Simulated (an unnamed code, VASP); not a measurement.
**ZnO (honeycomb ZnO, 1 layer): VASP beside the unnamed code**

Wanted: the spread between two codes on one cell, functional and k mesh. The structure shown is the end of the unnamed-code relaxation below.

Method: plane waves, with VASP 6.6.1 beside it; PBE, in the unnamed code.

### Step 1. Starting point

The cell holds 2 atoms: 1 O and 1 Zn. Its edges and angles: a = 3.278 Å, b = 3.278 Å, c = 15.000 Å, α = 90.0°, β = 90.0°, γ = 120.0°. Vacuum lies along c.

### Step 2. The unnamed code: relaxation, PBE

The unnamed code runs on its default PAW (the set named soft_2) files.

This run makes the geometry at which the two programs are then compared.

Contents of input.yaml:

```yaml
crystal:
  lattice:
    - [3.29, 0.0, 0.0]
    - [-1.645, 2.8492235785, 0.0]
    - [0.0, 0.0, 15.0]
  atoms:
    - { symbol: O, position: [0.6666666667, 0.3333333333, 0.5] }
    - { symbol: Zn, position: [0.3333333333, 0.6666666667, 0.5] }
kpoints:
  mp_grid: { grid: [12, 12, 1] }
hamiltonian:
  xc: pbe
scf:
  occupations: { method: fermi_dirac, width: 0.05 }
  convergence: { dr2_threshold: 1.0e-08 }
efield:
  axis: 3
  dipole_correction: true
  ramp_position: 0.97
  ramp_width: 0.04
relax:
  f_tol: 0.01
  cell: { fix: [c, alpha, beta] }
output:
  write_potential: true
  write_density: true
  volumetric_format: npy
```

Run with:

```sh
dft run input.yaml --threads 2 --pin off --max-ram 4096MiB --backend cpu --events-out ev --progress --plain --runs-dir out
```

Numbers of over 12 decimals in the logs are rounded to 6 here.

Output:

```text
Warning: relax.cell: scf.convergence.dr2_threshold = 1e-8 eV is looser than the 2e-10 eV advised for a relaxation that steers and ends on the stress (1e-10 eV for each atom of the cell: 2). What an SCF threshold leaves in a stress goes as its square root, and in the free energy as the threshold itself, and one threshold admits the most on a small cell: [figures from the program's tests cut] Set scf.convergence.dr2_threshold to 2e-10 eV or tighter. The threshold is an SCF's pass mark: one that does not reach it within its budget of iterations ends unconverged, or closes short of it on a stop that the run arms, and scf.convergence.dr2_threshold's page says what that costs each kind of run
Engine: dft, x86_64-unknown-linux-gnu
Pseudopotentials: kind: paw
Pseudopotential: O, paw, valence charge 6, recommended cutoff 420 eV (normal), O.paw
Pseudopotential: Zn, paw, valence charge 12, recommended cutoff 420 eV (normal), Zn.paw
Functional definition: PBE
  parameter kappa = 0.804
  parameter beta = 0.066725
  exchange = pbe_x(kappa = kappa, mu = beta*pi^2/3)
  correlation = pbe_c(beta = beta)
Crystal: 2 atoms, lattice volume = 140.609 Å³
Basis set: ecut = 420 eV, 2799 PW (Γ), exchange–correlation on 48×48×216 points (8 copies of the dense FFT grid, shifted against one another)
Bands: 13, of which v1, the nominal top of the filled ones, is band 9 counted from 1 (8 counted from 0)
Symmetry: 6 space group operations
k-points: 19 of 144 (time reversal used)
Non-local potential: O, projectors of the file, l = 0: 2, l = 1: 2, l = 2: 1
Non-local potential: Zn, projectors of the file, l = 0: 2, l = 1: 2, l = 2: 3, l = 3: 1
PAW form: soft (Blöchl's): semilocal exchange-correlation on the pseudo side does not see the compensation charge
PAW one-centre angular grid: O, 110 points (default); XC on 64 Gauss nodes
PAW one-centre angular grid: Zn, 590 points (default); XC on 64 Gauss nodes
Initial density: superposition of atomic densities (neutral atoms: chi_scale 0, normalization atom), corrected by the library's trained network
Initial wavefunctions: pseudopotential atomic-orbital guess
Functional: x = pbe(κ = 0.804, μ = 0.219515), c = pbe(β = 0.066725)
SCF iter   1: F=—  HF=-3886.400924 eV  |F-HF|=—  |Δ(HF+E_count)|=         —  Δρ=2.13e-3  dr2=3.06e-3  ethr=1.77e-3  p=0.000 e·Å  D=3.58e-4 V/Å  ΔV_dip=-0.01 eV  dr2_dipole=1.07e-7  V_vac-E_F(+/−)=4.49/4.50 eV  ⟨swp⟩=6.4  Hψ=1505  notcnv=0
efield: sawtooth ramp at fractional position 0.9700 (set: `efield.ramp_position`, or a place that a band, a saddle search or an elastic batch's reference lends), width 0.0400; the density the first Hamiltonian is built on has a dipole p = 0.000 e·Å; the dipole correction subtracts the counter field D = 3.58e-4 V/Å, which shifts the + side's vacuum level by -0.01 eV against the − side's; the planar-averaged density in the ramp window peaks in size at 5.0e-5 e/Å³
preconditioner: auto → none  [insulator: Δε(μ)=1.659 eV  Ē_g=11.812 eV  σ=0.050 eV  W_gap=1.00  n_scr=8 (ndim 8)  ℏωp=13.3 eV  f_vac=0.756  D(μ)=0.00/eV (n_scr^D=0)  ε∞_Penn≈2.3]
SCF iter   2: F=—  HF=-3886.402140 eV  |F-HF|=—  |Δ(HF+E_count)|=   1.22e-3  Δρ=7.46e-4  dr2=5.16e-4  ethr=1.70e-5  p=0.000 e·Å  D=9.58e-5 V/Å  ΔV_dip=-0.00 eV  dr2_dipole=5.22e-11  V_vac-E_F(+/−)=4.43/4.43 eV  ⟨swp⟩=2.1  Hψ=630  notcnv=0
SCF iter   3: F=—  HF=-3886.402269 eV  |F-HF|=—  |Δ(HF+E_count)|=   1.29e-4  Δρ=5.00e-4  dr2=2.07e-4  ethr=2.87e-6  p=0.000 e·Å  D=9.51e-5 V/Å  ΔV_dip=-0.00 eV  dr2_dipole=4.73e-9  V_vac-E_F(+/−)=4.41/4.41 eV  ⟨swp⟩=2.0  Hψ=464  notcnv=0
SCF iter   4: F=—  HF=-3886.402513 eV  |F-HF|=—  |Δ(HF+E_count)|=   2.44e-4  Δρ=3.03e-4  dr2=7.02e-5  ethr=1.15e-6  p=0.000 e·Å  D=5.23e-5 V/Å  ΔV_dip=-0.00 eV  dr2_dipole=2.96e-9  V_vac-E_F(+/−)=4.40/4.40 eV  ⟨swp⟩=2.3  Hψ=435  notcnv=0
SCF iter   5: F=—  HF=-3886.402595 eV  |F-HF|=—  |Δ(HF+E_count)|=   8.24e-5  Δρ=7.11e-5  dr2=4.72e-6  ethr=3.90e-7  p=0.000 e·Å  D=1.28e-5 V/Å  ΔV_dip=-0.00 eV  dr2_dipole=2.02e-10  V_vac-E_F(+/−)=4.39/4.39 eV  ⟨swp⟩=3.0  Hψ=487  notcnv=0
SCF iter   6: F=—  HF=-3886.402608 eV  |F-HF|=—  |Δ(HF+E_count)|=   1.25e-5  Δρ=8.59e-6  dr2=7.37e-8  ethr=2.62e-8  p=-0.000 e·Å  D=-8.37e-7 V/Å  ΔV_dip=0.00 eV  dr2_dipole=2.84e-12  V_vac-E_F(+/−)=4.38/4.38 eV  ⟨swp⟩=2.0  Hψ=453  notcnv=0
SCF iter   7: F=-3886.402609 eV  HF=-3886.402609 eV  |F-HF|=5.52e-9  |Δ(HF+E_count)|=   7.81e-7  Δρ=2.08e-6  dr2=4.03e-9  ethr=5.56e-11  p=0.000 e·Å  D=1.40e-6 V/Å  ΔV_dip=-0.00 eV  dr2_dipole=1.38e-11  V_vac-E_F(+/−)=4.38/4.38 eV  ⟨swp⟩=8.1  Hψ=1488  notcnv=0
SCF 1 converged in 7 iterations: F = -3886.402609 eV  dr2 = 4.03e-9
[...]
preconditioner: auto → none  [insulator: Δε(μ)=1.667 eV  Ē_g=12.019 eV  σ=0.050 eV  W_gap=1.00  n_scr=8 (ndim 8)  ℏωp=13.3 eV  f_vac=0.751  D(μ)=0.00/eV (n_scr^D=0)  ε∞_Penn≈2.2]
SCF iter   2: F=—  HF=-3886.404509 eV  |F-HF|=—  |Δ(HF+E_count)|=   1.85e-5  Δρ=3.63e-4  dr2=1.45e-4  ethr=1.24e-6  p=0.000 e·Å  D=9.49e-7 V/Å  ΔV_dip=-0.00 eV  dr2_dipole=1.84e-12  V_vac-E_F(+/−)=4.33/4.33 eV  ⟨swp⟩=2.0  Hψ=418  notcnv=0
SCF iter   3: F=—  HF=-3886.404474 eV  |F-HF|=—  |Δ(HF+E_count)|=   3.51e-5  Δρ=5.63e-5  dr2=2.08e-6  ethr=8.04e-7  p=0.000 e·Å  D=2.32e-7 V/Å  ΔV_dip=-0.00 eV  dr2_dipole=1.17e-15  V_vac-E_F(+/−)=4.34/4.34 eV  ⟨swp⟩=2.3  Hψ=374  notcnv=0
SCF iter   4: F=—  HF=-3886.404505 eV  |F-HF|=—  |Δ(HF+E_count)|=   3.07e-5  Δρ=2.42e-5  dr2=4.94e-7  ethr=1.16e-8  p=-0.000 e·Å  D=-8.53e-8 V/Å  ΔV_dip=0.00 eV  dr2_dipole=4.42e-13  V_vac-E_F(+/−)=4.34/4.34 eV  ⟨swp⟩=2.0  Hψ=408  notcnv=0
SCF iter   5: F=-3886.404505 eV  HF=-3886.404505 eV  |F-HF|=3.23e-9  |Δ(HF+E_count)|=   3.11e-7  Δρ=3.11e-6  dr2=8.43e-9  ethr=5.56e-11  p=0.000 e·Å  D=2.70e-7 V/Å  ΔV_dip=-0.00 eV  dr2_dipole=5.51e-16  V_vac-E_F(+/−)=4.34/4.34 eV  ⟨swp⟩=6.8  Hψ=1638  notcnv=0
SCF 3 converged in 5 iterations: F = -3886.404505 eV  dr2 = 8.43e-9
relax step   3: F+E_penalty+E_count = -3886.40450462 eV  Δ(F+E_penalty+E_count) = -7.629e-4 eV  max|allowed force component| = 6.091e-6 eV/Å  Δτ_max = 0.0000 Å  P = +0.004 GPa  Ω = 139.555 Å³  energy of the carried Pulay correction = +7.112e-4 eV  fix = [c, alpha, beta]  reactions: c +0.004 GPa  (5 SCF iters, accepted)
Initial wavefunctions: pseudopotential atomic-orbital guess (no wavefunctions were taken with the density)
iter 1 solved again at ethr=1.94e-7 eV; its pass at ethr=3.10e-3 eV (dr2=3.50e-5 eV) is discarded
SCF iter   1: F=—  HF=-3886.403861 eV  |F-HF|=—  |Δ(HF+E_count)|=         —  Δρ=2.41e-5  dr2=1.47e-7  ethr=1.94e-7  p=0.000 e·Å  D=2.70e-7 V/Å  ΔV_dip=-0.00 eV  dr2_dipole=1.30e-14  V_vac-E_F(+/−)=4.34/4.34 eV  ⟨swp⟩=3.3  Hψ=2206  notcnv=0
efield: sawtooth ramp at fractional position 0.9700 (set: `efield.ramp_position`, or a place that a band, a saddle search or an elastic batch's reference lends), width 0.0400; the density the first Hamiltonian is built on has a dipole p = 0.000 e·Å; the dipole correction subtracts the counter field D = 2.70e-7 V/Å, which shifts the + side's vacuum level by -0.00 eV against the − side's; the planar-averaged density in the ramp window peaks in size at 2.9e-6 e/Å³
preconditioner: auto → none  [insulator: Δε(μ)=1.656 eV  Ē_g=12.009 eV  σ=0.050 eV  W_gap=1.00  n_scr=8 (ndim 8)  ℏωp=13.3 eV  f_vac=0.751  D(μ)=0.00/eV (n_scr^D=0)  ε∞_Penn≈2.2]
SCF iter   2: F=—  HF=-3886.403887 eV  |F-HF|=—  |Δ(HF+E_count)|=   2.59e-5  Δρ=1.39e-5  dr2=1.27e-7  ethr=8.16e-10  p=0.000 e·Å  D=3.62e-7 V/Å  ΔV_dip=-0.00 eV  dr2_dipole=9.09e-15  V_vac-E_F(+/−)=4.34/4.34 eV  ⟨swp⟩=2.1  Hψ=420  notcnv=0
SCF iter   3: F=—  HF=-3886.403887 eV  |F-HF|=—  |Δ(HF+E_count)|=   4.80e-8  Δρ=9.36e-6  dr2=7.73e-8  ethr=7.08e-10  p=0.000 e·Å  D=2.74e-7 V/Å  ΔV_dip=-0.00 eV  dr2_dipole=1.64e-15  V_vac-E_F(+/−)=4.34/4.34 eV  ⟨swp⟩=2.1  Hψ=417  notcnv=0
SCF iter   4: F=-3886.403887 eV  HF=-3886.403887 eV  |F-HF|=4.17e-10  |Δ(HF+E_count)|=   1.00e-8  Δρ=8.20e-7  dr2=2.71e-10  ethr=5.56e-11  p=0.000 e·Å  D=2.74e-7 V/Å  ΔV_dip=-0.00 eV  dr2_dipole=1.85e-15  V_vac-E_F(+/−)=4.34/4.34 eV  ⟨swp⟩=7.0  Hψ=1741  notcnv=0
SCF 4 converged in 4 iterations: F = -3886.403887 eV  dr2 = 2.71e-10
relax step   4: F+E_penalty+E_count = -3886.40388744 eV  Δ(F+E_penalty+E_count) = +6.172e-4 eV  max|allowed force component| = 5.963e-6 eV/Å  Δτ_max = 0.0000 Å  P = -0.004 GPa  Ω = 139.555 Å³  fix = [c, alpha, beta]  reactions: c -0.001 GPa  stress off target by 5.99e-3 GPa on what of the cell is left free  SCF on the basis re-selected at this cell (its energy is not comparable with the rows above)  (4 SCF iters)
basis re-selected at this cell: Δ(F+E_penalty+E_count) = +6.172e-4 eV, ΔP = -0.008 GPa vs the last step (what re-selecting the basis moved, of the pressure what is left beyond the Pulay correction that the steps carried, after the strain that the cell walked since its last selection, with what the two solves' SCF thresholds leave and, on support functions, any second-order correction that the steps lacked; it is no m [...]
WARN: The output density's exchange-correlation potential varies sharply where the density is thin. Do not read a vacuum level from v_tot or v_xc, or from such a field of the output density. On a cell that repeats whose density bears no net charge and no dipole along the vacuum's axis use v_es (v_loc + v_h of the components); under efield.dipole_correction with no amplitude use v_es + v_field, which holds any externa [...]
SCF converged after 4 iterations
Free energy (F): -3886.403887 eV
Harris-Foulkes:  -3886.403887 eV  (|F-HF|=4.17e-10)
Internal energy: -3886.403887 eV  (E = F + TS)
E sigma→0 (E₀):  -3886.403887 eV
Fermi energy:    -2.228717 eV
Dipole field:    D = 0.000000 V/Å  (p = 0.000000 e·Å, saw-weighted, corrected)
Work function:   Φ+ = 4.3372 eV   Φ− = 4.3372 eV
Levels:          The Fermi level and band energies are counted from a zero that moves with the ramp; work functions are not
--- Per-component energies (eV) ---
  E_band       = -153.449772
  E_kinetic    = 304.161530
  E_local      = -8343.837746  (includes V_loc(G=0)·N_el)
  E_nonlocal   = 665.903684
  E_hartree    = 3900.438288
  E_xc         = -209.286592
  E_vxc        = -143.845961  (∫ρ·V_xc dr)
  E_paw        = -1988.489489  (= ΣΔE_a)
  E_vpaw       = -436.709801  (= ΣTr[D̂ρ^β])
  E_aug_tail   = 0.002113  (compensation charges beyond the density's cutoff)
  E_efield     = 0.000000  (sawtooth field / dipole correction)
  E_vefield    = -0.000001  (∫n·V_field dr)
  E_ewald      = 1784.704326
  E_smearing   = -0.000000  (= −TS)
  E_closure    = 0.000000  (closes the sum)
  Σ components = -3886.403887   (vs F -3886.403887, Δ=0.00e0)
--- Forces (eV/Å), atoms counted from 1 ---
  atom   1  O      0.00000000     0.00000000     0.00000592
  atom   2  Zn     0.00000000    -0.00000000    -0.00000601
  max |Σ_I F_I| component: 9.06e-8 eV/Å
--- Stress (GPa, compression-positive) ---
       -0.005995       0.000000       0.000000
        0.000000      -0.005995      -0.000000
        0.000000      -0.000000      -0.000830
  P = ⅓ Tr σ = -0.0043 GPa (-0.043 kbar)
--- Band table (eV; the first three rows and the last of 19) ---
  k-point 0: bands = [... 5 lower, -7.8476, -5.6240, -3.0803, -3.0803, -1.4240, 1.3937, 1.9853, 3.3197]
  k-point 1: bands = [... 5 lower, -7.8503, -5.5069, -3.4801, -3.1995, -1.0286, 1.4777, 2.1258, 3.4644]
  k-point 2: bands = [... 5 lower, -7.8494, -5.2012, -4.2551, -3.5247, -0.2580, 1.7188, 2.5404, 3.8895]
  k-point 18: bands = [... 5 lower, -7.2010, -6.8237, -6.7430, -3.8194, 3.7331, 4.1973, 5.8626, 6.5263]
--- Relaxed structure (3 steps of the walk, 3 accepted, 1 SCFs on fresh bases) ---
  F+E_penalty+E_count = -3886.40388744 eV   max|allowed force component| = 5.963e-6 eV/Å   (the final SCF, on the basis selected at the relaxed cell)
  cell:  # Å, volume = 139.5554 Å³
    - [3.277649, -4.570756447757689e-19, 0]
    - [-1.638825, 2.838527, 0]
    - [0, 0, 15.0]
  atoms:
    - { symbol: O, position: [0.666667, 0.333333, 0.500000] }
    - { symbol: Zn, position: [0.333333, 0.666667, 0.500000] }
```

Elapsed: 5.6 s, on 2 threads of Intel Xeon Platinum 8488C (Sapphire Rapids), shared host; peak memory 0.47 GiB.

The column dr2 measures how far the density is from self-consistency, as an energy; F and HF (Harris–Foulkes) agree once it is small.

[end of part 1 of 2]

[Lines on the potential files, build, host, timing and source positions are cut from VASP's logs without a mark.]

[Logs are printed without paths, hosts, clocks, repeated set-up lines and the standing remarks that a program may print on its own settings, such as how far it seeks lower states.]

[Hosts, paths, dates, database ids (printed as entryN), source tags and the programs' standing remarks are cut or masked in the printed files.]

[VASP runs that did not converge can be left out without a line of their own.]
